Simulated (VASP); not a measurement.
These are PBE GGA, VASP's PBE PAW potentials (set 64) (plane waves; VASP 6.6.1) values and carry that method's errors.

VASP ran on this input.

### KPOINTS
```
Automatic mesh
0
Gamma
 10 10 10
0 0 0
```

POSCAR:
```
HgTe
1.0
  0.0000000000   3.0278173067   3.0278173067
  3.0278173067   0.0000000000   3.0278173067
  3.0278173067   3.0278173067   0.0000000000
Hg Te
1 1
Cart
  0.0000000000   0.0000000000   0.0000000000
  1.5139086533   1.5139086533   1.5139086533
```

### INCAR
```
! general
SYSTEM  = HgTe
PREC    = Accurate
ENCUT   = 500   ! plane-wave cut-off (eV)
LREAL   = .FALSE.   ! projection in real space or not
LASPH   = .TRUE.

! electronic loop
EDIFF   = 1E-6   ! SCF stop (eV)
NELM    = 100   ! most electronic steps
ALGO    = Normal
LMAXMIX = 6

! smearing
ISMEAR  = 1   ! Methfessel-Paxton
SIGMA   = 0.1

! functional
GGA     = PE   ! PBE

! ions
IBRION  = 2
NSW     = 40
ISIF    = 3   ! ions, shape and volume
EDIFFG  = -0.02   ! ionic stop
PSTRESS = 200   ! kbar

! output
LWAVE   = .FALSE.
LCHARG  = .FALSE.
```

POTCAR, in this order: Hg Te (PBE.64 set). Program: vasp_std.

Unless said otherwise, spin-orbit coupling is left out, though it shifts the bands of the heavy elements here.

**Question.** Predict the energy per atom (σ→0, without the PV term) and band gap (on the k-mesh).

**Answer.** 
```yaml
energy per atom (σ→0): -1.397 eV/atom
band gap (on the k-mesh): none (metal, semimetal or under 0.01 eV)
```

File OSZICAR:
```
...
DAV:   7    -0.279715156278E+01    0.14933E-01   -0.16986E-01  1400   0.360E+00    0.245E+00
DAV:   8    -0.279478964583E+01    0.23619E-02   -0.22324E-02  1247   0.217E+00    0.867E-01
DAV:   9    -0.279477729863E+01    0.12347E-04   -0.13021E-03  1377   0.405E-01    0.253E-01
DAV:  10    -0.279480183790E+01   -0.24539E-04   -0.12287E-04  1382   0.105E-01    0.599E-02
DAV:  11    -0.279481479911E+01   -0.12961E-04   -0.34773E-05  1322   0.624E-02    0.361E-02
DAV:  12    -0.279481317075E+01    0.16284E-05   -0.48258E-06  1427   0.287E-02    0.869E-03
DAV:  13    -0.279481334822E+01   -0.17747E-06   -0.20203E-06  1300   0.956E-03
   1 F= 0.41352692E+01 E0= 0.41352711E+01  d E =0.413527E+01
```

F and E0 on the last line of OSZICAR include the PV term. The compound is HgTe in the zinc blende structure, which is hypothetical at this pressure: real HgTe leaves it for denser phases well before. It was relaxed first under an external pressure of 20 GPa.
